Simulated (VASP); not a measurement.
These are r2SCAN meta-GGA, VASP's PBE PAW potentials (set 64) (plane waves; VASP) values and carry that method's errors.

VASP input:

**INCAR**
```
! general
SYSTEM   =  PbI2
PREC     =  Accurate
ENCUT    =  480
LREAL    =  .FALSE.
LASPH    =  .TRUE.

! electronic loop
EDIFF    =  1E-7
NELM     =  100
ALGO     =  Normal
LMAXMIX  =  4
LMIXTAU  =  .TRUE.

! smearing
ISMEAR   =  0
SIGMA    =  0.05

! functional
METAGGA  =  R2SCAN

! ions
ISIF     =  2

! output
LWAVE    =  .FALSE.
LCHARG   =  .FALSE.
```

File POSCAR:
```
PbI2
1
    2.3136618910    -4.0073801124     0.0000000000
    2.3136618910     4.0073801124     0.0000000000
    0.0000000000     0.0000000000     7.2445347103
Pb I
1 2
Direct
  0.0000000000   0.0000000000   0.0000000000
  0.3333330000   0.6666670000   0.2434093594
  0.6666670000   0.3333330000   0.7427871316
```

**KPOINTS**
```
Regular mesh
0
G
 6 6 4
0 0 0
```

POTCAR, in this order: Pb_d I (PBE.64 set). Program: vasp_std.

What VASP printed:

OSZICAR:
```
       N       E                     dE             d eps       ncg     rms          rms(c)
DAV:   1     0.129673220145E+03    0.12967E+03   -0.11511E+04   864   0.130E+03
DAV:   2    -0.926379932823E+02   -0.22231E+03   -0.21673E+03  1028   0.323E+02
DAV:   3    -0.112857583302E+03   -0.20220E+02   -0.19859E+02  1056   0.105E+02
DAV:   4    -0.113542844517E+03   -0.68526E+00   -0.68401E+00  1184   0.247E+01
DAV:   5    -0.113556767433E+03   -0.13923E-01   -0.13922E-01  1062   0.293E+00    0.366E+00
DAV:   6    -0.110510379250E+03    0.30464E+01   -0.18450E+00   948   0.225E+01    0.318E+00
DAV:   7    -0.107527333656E+03    0.29830E+01   -0.81015E-01   864   0.749E+00    0.193E+00
DAV:   8    -0.107394646905E+03    0.13269E+00   -0.62842E-01   872   0.522E+00    0.411E-01
DAV:   9    -0.107633015932E+03   -0.23837E+00   -0.12415E-01   876   0.278E+00    0.450E-01
DAV:  10    -0.107652822477E+03   -0.19807E-01   -0.72131E-03   952   0.762E-01    0.372E-01
DAV:  11    -0.107652816959E+03    0.55176E-05   -0.62881E-02   864   0.187E+00    0.254E-01
DAV:  12    -0.107666102185E+03   -0.13285E-01   -0.16437E-02   864   0.109E+00    0.114E-01
DAV:  13    -0.107675072360E+03   -0.89702E-02   -0.28631E-03   864   0.472E-01    0.941E-02
DAV:  14    -0.107671423898E+03    0.36485E-02   -0.29108E-03   868   0.494E-01    0.614E-02
DAV:  15    -0.107675045312E+03   -0.36214E-02   -0.15493E-03   864   0.367E-01    0.300E-02
DAV:  16    -0.107675443391E+03   -0.39808E-03   -0.32626E-04   884   0.150E-01    0.429E-02
DAV:  17    -0.107675478920E+03   -0.35529E-04   -0.34224E-05   878   0.572E-02    0.385E-02
DAV:  18    -0.107675462294E+03    0.16626E-04   -0.21667E-05   864   0.452E-02    0.148E-02
DAV:  19    -0.107675469148E+03   -0.68533E-05   -0.13430E-05   868   0.258E-02    0.145E-02
DAV:  20    -0.107675476389E+03   -0.72418E-05   -0.30072E-06   880   0.158E-02    0.143E-02
DAV:  21    -0.107675482252E+03   -0.58623E-05   -0.29452E-06   868   0.175E-02    0.984E-03
DAV:  22    -0.107675483312E+03   -0.10606E-05   -0.95075E-07   890   0.131E-02    0.281E-03
DAV:  23    -0.107675483073E+03    0.23886E-06   -0.62559E-07   864   0.826E-03    0.677E-04
DAV:  24    -0.107675483417E+03   -0.34349E-06   -0.53671E-08   520   0.244E-03    0.633E-04
DAV:  25    -0.107675483349E+03    0.67823E-07   -0.56594E-08   578   0.294E-03
   1 F= -.10767548E+03 E0= -.10767548E+03  d E =-.122551E-13
```

File OUTCAR:
```
------------------------ aborting loop because EDIFF is reached ----------------------------------------
  FORCE on cell =-STRESS in cart. coord.  units (eV):
  Direction    XX          YY          ZZ          XY          YZ          ZX
  --------------------------------------------------------------------------------------
  Total        0.4919854      0.4919854      0.6263463      0.0000000      0.0000000      0.0000000
  in kB        5.8676184      5.8676189      7.4700617      0.0000000      0.0000000      0.0000000
  external PRESSURE =       6.4017663 kB  Pullay stress =       0.0000000 kB
  volume of cell :      134.34
      direct lattice vectors                 reciprocal lattice vectors
     2.313661891 -4.007380112  0.000000000     0.216107635 -0.124769796  0.000000000
     2.313661891  4.007380112  0.000000000     0.216107635  0.124769796  0.000000000
     0.000000000  0.000000000  7.244534710     0.000000000  0.000000000  0.138035090
 POSITION                                       TOTAL-FORCE (eV/Angst)
 -----------------------------------------------------------------------------------
      0.00000      0.00000      0.00000        -0.000000      0.000000     -0.267911
      2.31366      1.33580      1.76339         0.000000     -0.000000      0.318285
      2.31366     -1.33580      5.38115        -0.000000      0.000000     -0.050374
 -----------------------------------------------------------------------------------
    total drift:                               -0.000000      0.000016     -0.000265
  FREE ENERGIE OF THE ION-ELECTRON SYSTEM (eV)
  ---------------------------------------------------
  free  energy   TOTEN  =      -107.6754833491 eV

  energy  without entropy=     -107.6754833491  energy(sigma->0) =     -107.67548335
```
(Selected blocks of OUTCAR.)

OUTCAR:
```
 val. band max:        1.6588924949   @ k =   0.3333   0.3333   0.5000

 cond. band min:       4.3488153379   @ k =   0.0000   0.0000   0.5000


 Fermi energy:         1.9047994059

 k-point     1 :       0.0000    0.0000    0.0000
  band No.  band energies     occupation
      1     -14.8925      2.00000
      2     -14.8925      2.00000
      3     -14.8794      2.00000
      4     -14.8688      2.00000
      5     -14.8688      2.00000
      6     -10.7195      2.00000
      7      -9.9807      2.00000
      8      -5.0712      2.00000
      9       0.5959      2.00000
     10       0.5959      2.00000
     11       0.7315      2.00000
     12       0.8872      2.00000
     13       0.8872      2.00000
     14       1.0349      2.00000
     15       4.4910      0.00000
     16       5.3856      0.00000
     17       5.3856      0.00000
     18       8.4387      0.00000

 k-point     2 :       0.1667   -0.0000    0.0000
  band No.  band energies     occupation
      1     -14.9031      2.00000
      2     -14.8905      2.00000
      3     -14.8769      2.00000
      4     -14.8697      2.00000
      5     -14.8668      2.00000
      6     -10.5979      2.00000
      7      -9.9239      2.00000
      8      -5.1954      2.00000
      9      -0.3777      2.00000
     10       0.2534      2.00000
     11       0.2747      2.00000
     12       0.9829      2.00000
     13       1.0488      2.00000
     14       1.4955      2.00000
     15       4.9031      0.00000
     16       5.4031      0.00000
     17       5.6060      0.00000
     18       8.6800      0.00000

 k-point     3 :       0.3333   -0.0000    0.0000
  band No.  band energies     occupation
      1     -14.9248      2.00000
      2     -14.8885      2.00000
      3     -14.8756      2.00000
      4     -14.8671      2.00000
      5     -14.8606      2.00000
      6     -10.3043      2.00000
      7      -9.8303      2.00000
      8      -5.5290      2.00000
      9      -0.9978      2.00000
...
```

Unless said otherwise, spin-orbit coupling is left out, though it shifts the bands of the heavy elements here.

The compound is PbI2 in the 1T layered structure. This cell was strained or had an atom moved on purpose.
